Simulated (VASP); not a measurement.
Calculation: LDA (Ceperley-Alder, Perdew-Zunger), VASP's LDA PAW potentials (set 64) (plane waves; VASP).

Input for VASP

### POSCAR
```
MoSe2
1
    1.6258161959    -2.8159966619     0.0000000000
    1.6258161959     2.8159966619     0.0000000000
    0.0000000000     0.0000000000    12.7116914992
Mo Se
2 4
Direct
  0.3333330000   0.6666670000   0.2500000000
  0.6666670000   0.3333330000   0.7500000000
  0.3333330000   0.6666670000   0.8806920777
  0.6666670000   0.3333330000   0.3806920777
  0.6666670000   0.3333330000   0.1193079223
  0.3333330000   0.6666670000   0.6193079223
```

**INCAR**
```
# general
SYSTEM  = MoSe2
PREC    = Accurate
ENCUT   = 500   # plane-wave cut-off (eV)
LREAL   = F
LASPH   = T

# electronic loop
EDIFF   = 1E-6   # SCF stop (eV)
NELM    = 100
ALGO    = Normal
LMAXMIX = 4   # l cut-off of mixed one-centre charges

# smearing
ISMEAR  = 0   # Gaussian
SIGMA   = 0.05   # width (eV)

# ions
IBRION  = 2   # conjugate gradients
NSW     = 40   # most ionic steps
ISIF    = 3
EDIFFG  = -0.02   # ionic stop

# output
LWAVE   = F
LCHARG  = F
```

KPOINTS:
```
Automatic mesh
0
Gamma
8 8 2
0 0 0
```

POTCAR, in this order: Mo_sv Se (LDA.64 set). Program: vasp_std.

Problem. What will the output report for the number of irreducible k-points (NKPTS), largest plane-wave count, number of space-group operations, FFT grid (NGX, NGY, NGZ)?

Solution. 
The number of irreducible k-points (NKPTS) comes out as 20. The largest plane-wave count is 2984, the number of space-group operations is 24 and the FFT grid (NGX, NGY, NGZ) is 24 × 24 × 96.

The compound is MoSe2 in the 2H layered structure. It was relaxed first.
